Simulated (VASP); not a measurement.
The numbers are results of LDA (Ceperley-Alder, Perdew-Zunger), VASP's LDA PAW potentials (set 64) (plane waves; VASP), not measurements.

Input for VASP

### KPOINTS
```
Automatic mesh
0
Gamma
7 7 7
0 0 0
```

**INCAR**
```
! general
SYSTEM  = K3Sb
PREC    = Accurate
ENCUT   = 300
LREAL   = F
LASPH   = T

! electronic loop
EDIFF   = 1E-6
NELM    = 100
ALGO    = Normal
LMAXMIX = 4

! smearing
ISMEAR  = 0
SIGMA   = 0.01

! ions
ISIF    = 2

! output
LWAVE   = F
LCHARG  = F
```

POSCAR:
```
K3Sb
1
    0.0000000000     4.2275650000     4.2275650000
    4.2275650000     0.0000000000     4.2275650000
    4.2275650000     4.2275650000     0.0000000000
K Sb
3 1
Direct
  0.5000000000   0.5000000000   0.5000000000
  0.7500000000   0.7500000000   0.7500000000
  0.2500000000   0.2500000000   0.2500000000
  0.0000000000   0.0000000000   0.0000000000
```

POTCAR, in this order: K_sv Sb (LDA.64 set). Program: vasp_std.

### Question
What will the output report for the number of irreducible k-points (NKPTS), largest plane-wave count, number of space-group operations, FFT grid (NGX, NGY, NGZ)?

### Answer

The number of irreducible k-points (NKPTS) is 20. The largest plane-wave count comes out as 1807 and the number of space-group operations is 48. The FFT grid (NGX, NGY, NGZ) comes out as 36 × 36 × 36.

The structure comes from a computed database's K3Sb entry (Fm-3m); how it stands against other phases isn't given here. The cell was not relaxed at this level. The run is one of a series of settings (GGA removed, POTCAR K_sv Sb (LDA.64 set) against the base run), some of them coarse on purpose.
